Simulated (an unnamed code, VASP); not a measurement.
# Cross-check of Mo2C between VASP and the unnamed code

Aim: how closely do two programs agree when they are given the same cell, functional and k mesh? Of the first pair: The structure shown is the start of the unnamed-code relaxation below; VASP solves that cell, so the two are compared at the walk's first step.

Calculated with the unnamed code; plane waves, with VASP 6.6.1 beside it; PBEsol.

### 1. Set-up

The cell holds 3 atoms: 1 C and 2 Mo. Its edges and angles: a = 2.956 Å, b = 2.956 Å, c = 28.600 Å, α = 90.0°, β = 90.0°, γ = 120.0°. It derives from Mo2C. Vacuum lies along c.

### 2. The unnamed code: relaxation, PBEsol

The unnamed code runs on its PAW soft_1 files.

The two programs are compared at the cell with which this relaxation starts, whose forces are those of its first step.

The input, input.yaml:

```yaml
crystal:
  lattice:
    - [2.9555147615, 0.0, 0.0]
    - [-1.4777573808, 2.5595508647, 0.0]
    - [0.0, 0.0, 28.6]
  atoms:
    - { symbol: C, position: [0.0, 0.0, 0.3496503497] }
    - { symbol: Mo, position: [0.3333333333, 0.6666666667, 0.3905874797] }
    - { symbol: Mo, position: [0.6666666667, 0.3333333333, 0.3087132196] }
  periodic: [true, true, false]
kpoints:
  mp_grid: { grid: [18, 18, 1] }
hamiltonian:
  xc: pbesol
  pseudopotentials: { kind: paw, paw: { folder: soft_1 }, xc_functional: pbe }
scf:
  occupations: { method: methfessel_paxton, width: 0.2 }
output:
  forces: true
  stress: true
  eigenvalues: true
relax:
  adjacent_minimum: "off"
  f_tol: 0.001
  max_steps: 60
  cell: { stress_2d_tol: 0.002 }
```

Launch:

```console
$ dft run input.yaml --threads 8 --pin off --max-ram 16384MiB --backend cpu --events-out ev --progress --plain --runs-dir out
```

Numbers of over 12 decimals in the logs are rounded to 6 here.

Output:

```text
Engine: dft, aarch64-unknown-linux-gnu
Pseudopotentials: kind: paw
Pseudopotential: C, paw, valence charge 4, recommended cutoff 420 eV (normal), soft_1/C.paw
Pseudopotential: Mo, paw, valence charge 14, recommended cutoff 420 eV (normal), soft_1/Mo.paw
Functional definition: PBEsol
  exchange = pbesol_x
  correlation = pbesol_c
Crystal: 3 atoms, lattice volume = 216.353 Å³
Basis set: ecut = 420 eV, 4151 PW (Γ), exchange–correlation on 40×40×384 points (8 copies of the dense FFT grid, shifted against one another)
Bands: 20, of which v1, the nominal top of the filled ones, is band 16 counted from 1 (15 counted from 0)
Symmetry: 12 space group operations
Space group: P-3m1 (ITA 164), of the structure as read, at distance tolerance 6.0e-5 Å
k-points: 37 of 324
Non-local potential: C, projectors of the file, l = 0: 2, l = 1: 2, l = 2: 1
Non-local potential: Mo, projectors of the file, l = 0: 3, l = 1: 2, l = 2: 2, l = 3: 1
PAW form: soft (Blöchl's): semilocal exchange-correlation on the pseudo side does not see the compensation charge
PAW frozen core: C, regenerated for the run's functional, and the local potential with it (the file was generated under x = pbe(κ = 0.804, μ = 0.219515), c = pbe(β = 0.066725))
PAW frozen core: Mo, regenerated for the run's functional, and the local potential with it (the file was generated under x = pbe(κ = 0.804, μ = 0.219515), c = pbe(β = 0.066725))
PAW one-centre angular grid: C, 110 points (default); XC on 64 Gauss nodes
PAW one-centre angular grid: Mo, 590 points (default); XC on 64 Gauss nodes
Initial density: superposition of atomic densities (neutral atoms: chi_scale 0, normalization atom)
Initial wavefunctions: pseudopotential atomic-orbital guess
Functional: x = pbesol(κ = 0.804, μ = 0.123457), c = pbesol(β = 0.046)
SCF iter   1: F=—  HF=-10044.210004 eV  |F-HF|=—  |Δ(HF+E_count)|=         —  Δρ=7.23e-2  dr2=2.21e1  ethr=3.10e-3  ⟨swp⟩=11.0  Hψ=6101  notcnv=0
preconditioner: auto → LDOS  [metal: Δε(μ)=0.070 eV  Ē_g=7.429 eV  σ=0.200 eV  W_gap=0.28  n_scr=18 (ndim 8)  ℏωp=10.1 eV  f_vac=0.747  D(μ)=2.93/eV (n_scr^D=14)  β→1.0]
SCF iter   2: F=—  HF=-10040.260833 eV  |F-HF|=—  |Δ(HF+E_count)|=    3.95e0  S|Δr|=    0.00e0  Δρ=3.74e-2  dr2=5.55e0  ethr=3.10e-3  ⟨swp⟩=5.2  Hψ=2699  notcnv=0
SCF iter   3: F=—  HF=-10039.196519 eV  |F-HF|=—  |Δ(HF+E_count)|=    1.06e0  S|Δr|=    0.00e0  Δρ=8.05e-3  dr2=2.60e-1  ethr=3.10e-3  ⟨swp⟩=5.1  Hψ=2808  notcnv=0  defer=1
SCF iter   4: F=—  HF=-10039.124893 eV  |F-HF|=—  |Δ(HF+E_count)|=   7.16e-2  S|Δr|=    0.00e0  Δρ=1.95e-3  dr2=8.66e-3  ethr=8.13e-4  ⟨swp⟩=3.3  Hψ=1913  notcnv=0  defer=1
SCF iter   5: F=—  HF=-10039.127780 eV  |F-HF|=—  |Δ(HF+E_count)|=   2.89e-3  S|Δr|=    0.00e0  Δρ=6.53e-4  dr2=7.44e-4  ethr=2.71e-5  ⟨swp⟩=3.5  Hψ=1742  notcnv=0  defer=1
SCF iter   6: F=—  HF=-10039.127744 eV  |F-HF|=—  |Δ(HF+E_count)|=   3.57e-5  S|Δr|=    0.00e0  Δρ=1.87e-4  dr2=6.95e-5  ethr=2.33e-6  ⟨swp⟩=4.2  Hψ=1805  notcnv=0  defer=1
SCF iter   7: F=—  HF=-10039.127929 eV  |F-HF|=—  |Δ(HF+E_count)|=   1.84e-4  S|Δr|=    0.00e0  Δρ=5.51e-5  dr2=8.48e-6  ethr=2.17e-7  ⟨swp⟩=3.9  Hψ=1915  notcnv=0  defer=1
SCF iter   8: F=—  HF=-10039.127927 eV  |F-HF|=—  |Δ(HF+E_count)|=   1.15e-6  S|Δr|=    0.00e0  Δρ=1.57e-5  dr2=6.03e-7  ethr=2.65e-8  ⟨swp⟩=3.9  Hψ=1693  notcnv=0  defer=1
SCF iter   9: F=-10039.127928 eV  HF=-10039.127928 eV  |F-HF|=1.91e-8  |Δ(HF+E_count)|=   1.87e-7  S|Δr|=    0.00e0  Δρ=3.74e-6  dr2=3.75e-8  ethr=3.13e-10  ⟨swp⟩=14.9  Hψ=6171  notcnv=0
SCF 1 converged in 9 iterations: F = -10039.127928 eV  dr2 = 3.75e-8
  greatest PAW one-centre occupation: 0.999 electrons in one spin orbital (limit 2), on the Mo atom at site 2 (counted from 0), in its partial waves of l = 0
relax step   1: F+E_penalty+E_count = -10039.12792761 eV  Δ(F+E_penalty+E_count) = +0.000e0 eV  max|allowed force component| = 1.557e-2 eV/Å  Δτ_max = 0.0000 Å  P = +0.034 N/m  Ω = 216.353 Å³  fix = [c, alpha, beta]  reactions: c +0.000 N/m  (9 SCF iters, dr2 threshold 1.00e-7 eV, accepted)
[...]
relax step   4: F+E_penalty+E_count = -10039.12795581 eV  Δ(F+E_penalty+E_count) = +1.439e-6 eV  max|allowed force component| = 3.145e-3 eV/Å  Δτ_max = 0.0003 Å  P = -0.023 N/m  Ω = 217.007 Å³  energy of the carried Pulay correction = -7.008e-5 eV  fix = [c, alpha, beta]  (5 SCF iters, dr2 threshold 4.98e-10 eV, rejected (line search))
[...]
relax step   5: F+E_penalty+E_count = -10039.12795770 eV  Δ(F+E_penalty+E_count) = -4.508e-7 eV  max|allowed force component| = 5.386e-4 eV/Å  Δτ_max = 0.0001 Å  P = -0.000 N/m  Ω = 216.995 Å³  energy of the carried Pulay correction = -6.884e-5 eV  fix = [c, alpha, beta]  reactions: c -0.000 N/m  (8 SCF iters, accepted)
[...]
relax step   6: F+E_penalty+E_count = -10039.12803507 eV  Δ(F+E_penalty+E_count) = -7.737e-5 eV  max|allowed force component| = 5.251e-4 eV/Å  Δτ_max = 0.0000 Å  P = +0.002 N/m  Ω = 216.995 Å³  fix = [c, alpha, beta]  reactions: c +0.000 N/m  stress off target by 1.53e-3 N/m on what of the cell is left free  SCF on the basis re-selected at this cell (its energy is not comparable with the rows above)  (7 SCF iters)
basis re-selected at this cell: Δ(F+E_penalty+E_count) = -7.737e-5 eV, ΔP = +0.002 N/m vs the last step (what re-selecting the basis moved, of the pressure what is left beyond the Pulay correction that the steps carried, after the strain that the cell walked since its last selection, with what the two solves' SCF thresholds leave and, on support functions, any second-order correction that the steps lacked; it is no m [...]
SCF converged after 7 iterations
Stability not checked: this state was not tested for a lower state beside it, because cold or Methfessel-Paxton smearing, or corrected tetrahedra, fill the levels in a way that the test cannot read (fill_not_monotonic; see scf.lower_state_search)
Free energy (F): -10039.128035 eV
Harris-Foulkes:  -10039.128035 eV  (|F-HF|=9.64e-11)
Internal energy: -10039.131505 eV  (E = F + TS)
E sigma→0 (E₀):  -10039.128902 eV
Entropy (-TS):   0.003470 eV (1.157 meV/atom)
Fermi energy:    -4.991429 eV
--- Per-component energies (eV) ---
  E_band       = -900.034077
  E_kinetic    = 931.051368
  E_local      = -72402.865999  (includes V_loc(G=0)·N_el)
  E_nonlocal   = 325.164555
  E_hartree    = 35535.150159
  E_xc         = -395.705217
  E_vxc        = -494.321749  (∫ρ·V_xc dr)
  E_paw        = -6404.711674  (= ΣΔE_a)
  E_vpaw       = -329.362719  (= ΣTr[D̂ρ^β])
  E_aug_tail   = 0.000125  (compensation charges beyond the density's cutoff)
  E_ewald      = 32372.345478
  E_core_change = 0.439700  (= ΣΔE_core)
  E_smearing   = 0.003470  (= −TS)
  E_closure    = 0.000000  (closes the sum)
  Σ components = -10039.128035   (vs F -10039.128035, Δ=0.00e0)
--- Forces (eV/Å), atoms counted from 1 ---
  atom   1  C     -0.00000000    -0.00000000     0.00000000
  atom   2  Mo     0.00000000    -0.00000000     0.00052514
  atom   3  Mo    -0.00000000     0.00000000    -0.00052514
  max |Σ_I F_I| component: 2.78e-17 eV/Å
--- 2D stress c σ (N/m, compression-positive) ---
        0.001532       0.000000       0.000000
        0.000000       0.001532       0.000000
        0.000000       0.000000       0.000000
  P = ½ c Tr σ = 0.0015 N/m
--- Band table (eV; the first three rows and the last of 37) ---
  k-point 0: bands = [... 12 lower, -7.1661, -6.3893, -6.3893, -5.7051, -5.6412, -4.7848, -4.7848, -3.6857]
  k-point 1: bands = [... 12 lower, -7.1479, -6.5604, -6.3183, -5.7579, -5.5887, -4.8283, -4.8046, -3.6144]
  k-point 2: bands = [... 12 lower, -7.1634, -6.8554, -6.1143, -6.0345, -5.4768, -4.8820, -4.7041, -3.4627]
  k-point 36: bands = [... 12 lower, -6.8850, -6.7271, -6.7271, -5.4396, -3.7846, -3.7846, -2.1801, -2.1801]
--- Relaxed structure (5 steps of the walk, 4 accepted, 1 SCFs on fresh bases) ---
  F+E_penalty+E_count = -10039.12803507 eV   max|allowed force component| = 5.251e-4 eV/Å   (the final SCF, on the basis selected at the relaxed cell)
  cell:  # Å, volume = 216.9953 Å³
    - [2.959899, 2.8910214365935763e-11, 0]
    - [-1.479949, 2.563348, 0]
    - [0, 0, 28.6]
  atoms:
    - { symbol: C, position: [0, 0, 0.349650] }
    - { symbol: Mo, position: [0.333333, 0.666667, 0.390416] }
    - { symbol: Mo, position: [0.666667, 0.333333, 0.308884] }
```

Run time: 8.6 s. Hardware: 8 threads of Arm Neoverse V2, shared host; peak memory 0.68 GiB.

In the SCF lines HF is the Harris–Foulkes energy and dr2 the Hartree energy of the density residual, in eV; the loop may stop once dr2 is under the threshold and the program's other checks hold. Hψ counts applications of the Hamiltonian.

### 3. VASP: single point, PBEsol, start cell, pair 1

The same cell, functional, mesh and smearing now go to VASP, with its own data sets.

Lines of VASP's logs that name or quote its potential files are left out.

The input, INCAR:

```
SYSTEM = Mo2C
PREC = Accurate
ENCUT = 520
EDIFF = 1E-06
NELM = 120
ISMEAR = 1
SIGMA = 0.2
LREAL = .FALSE.
ALGO = Normal
GGA = PS
NBANDS = 22
LASPH = .TRUE.
LORBIT = 11
LWAVE = .FALSE.
LCHARG = .FALSE.
ISIF = 2
LDIPOL = .TRUE.
IDIPOL = 3
DIPOL = 0.5 0.5 0.35
LVHAR = .TRUE.
GGA_COMPAT = .FALSE.
NELMDL = -8
KPAR = 2
```

The input, POSCAR:

```
Mo2C
1.0
    2.9555150000      0.0000000000      0.0000000000
   -1.4777570000      2.5595510000      0.0000000000
    0.0000000000      0.0000000000     28.6000000000
C Mo
1 2
Direct
    0.0000000000      0.0000000000      0.3496503497
    0.3333331554      0.6666665364      0.3905874825
    0.6666665062      0.3333334636      0.3087132168
```

The input, KPOINTS:

```
Automatic mesh
0
Gamma
18 18 1
0 0 0
```

PAW data sets: C and Mo_sv (PBE family, release 64).

Launch:

```console
$ mpirun -np 2 vasp_std
```

Output:

```text
[banner, memory and clock lines left out]
running    2 mpi-ranks, on    1 nodes
 distrk:  each k-point on    1 cores,    2 groups
 distr:  one band on    1 cores,    1 groups

 POSCAR found type information on POSCAR C Mo
 POSCAR found :  2 types and       3 ions
|                                                                             |
|               ----> ADVICE to this user running VASP <----                  |
|                                                                             |
|     You enforced a specific xc type in the INCAR file but a different       |
|     [... a line on the potential file left out ...]
|     I HOPE YOU KNOW WHAT YOU ARE DOING!                                     |
|                                                                             |

 LDA part: xc-table for (Slater+PW92), standard interpolation
 POSCAR, INCAR and KPOINTS ok, starting setup
 FFT: planning ... GRIDC
 FFT: planning ... GRID_SOFT
 FFT: planning ... GRID
 WAVECAR not read
 entering main loop
       N       E                     dE             d eps       ncg     rms          rms(c)
DAV:   1     0.251922068776E+03    0.25192E+03   -0.18468E+04  2228   0.116E+03
DAV:   2    -0.214292054111E+02   -0.27335E+03   -0.26426E+03  2184   0.318E+02
DAV:   3    -0.354023523932E+02   -0.13973E+02   -0.13355E+02  2020   0.639E+01
DAV:   4    -0.358628368295E+02   -0.46048E+00   -0.45185E+00  2106   0.105E+01
DAV:   5    -0.358753015151E+02   -0.12465E-01   -0.12452E-01  2004   0.151E+00
DAV:   6    -0.358759123694E+02   -0.61085E-03   -0.61079E-03  2234   0.271E-01
DAV:   7    -0.358759204899E+02   -0.81206E-05   -0.81206E-05  2038   0.286E-02
DAV:   8    -0.358759205935E+02   -0.10359E-06   -0.10344E-06  1572   0.357E-03    0.376E+01
DAV:   9    -0.308874785799E+02    0.49884E+01   -0.26964E+01  1754   0.340E+01    0.695E+00
DAV:  10    -0.307024181879E+02    0.18506E+00   -0.13007E+00  1802   0.852E+00    0.492E+00
DAV:  11    -0.306545137783E+02    0.47904E-01   -0.19245E-01  2012   0.256E+00    0.434E-01
DAV:  12    -0.306512741863E+02    0.32396E-02   -0.15400E-02  1942   0.670E-01    0.202E-01
DAV:  13    -0.306510203694E+02    0.25382E-03   -0.19157E-03  2048   0.346E-01    0.745E-02
DAV:  14    -0.306512804260E+02   -0.26006E-03   -0.20306E-04  2074   0.727E-02    0.434E-02
[...]
DAV:  18    -0.306525289031E+02   -0.13249E-03   -0.10486E-05  1776   0.161E-02    0.628E-03
DAV:  19    -0.306525798219E+02   -0.50919E-04   -0.76461E-06  1614   0.870E-03    0.240E-03
DAV:  20    -0.306526154292E+02   -0.35607E-04   -0.30594E-06  1552   0.392E-03    0.145E-03
DAV:  21    -0.306526267766E+02   -0.11347E-04   -0.19331E-07  1272   0.120E-03    0.587E-04
DAV:  22    -0.306526467844E+02   -0.20008E-04   -0.85670E-07  1294   0.188E-03    0.384E-04
DAV:  23    -0.306526518393E+02   -0.50548E-05   -0.16589E-07  1210   0.119E-03    0.217E-04
DAV:  24    -0.306526546562E+02   -0.28170E-05   -0.10375E-07  1202   0.500E-04    0.120E-04
DAV:  25    -0.306526552170E+02   -0.56081E-06   -0.18271E-08  1186   0.426E-04
   1 F= -.30652655E+02 E0= -.30654193E+02  d E =0.461327E-02
```

Hardware: 2 MPI ranks of Intel Xeon Platinum 8259CL at 2.50GHz (Skylake/Cascade Lake), shared host.

[end of part 1 of 2]

[Lines on the potential files, build, host, timing and source positions are cut from VASP's logs without a mark.]

[Logs are printed without paths, hosts, clocks, repeated set-up lines and the standing remarks that a program may print on its own settings, such as how far it seeks lower states.]

[Hosts, paths, dates, database ids (printed as entryN), source tags and the programs' standing remarks are cut or masked in the printed files.]

[VASP runs that did not converge can be left out without a line of their own.]
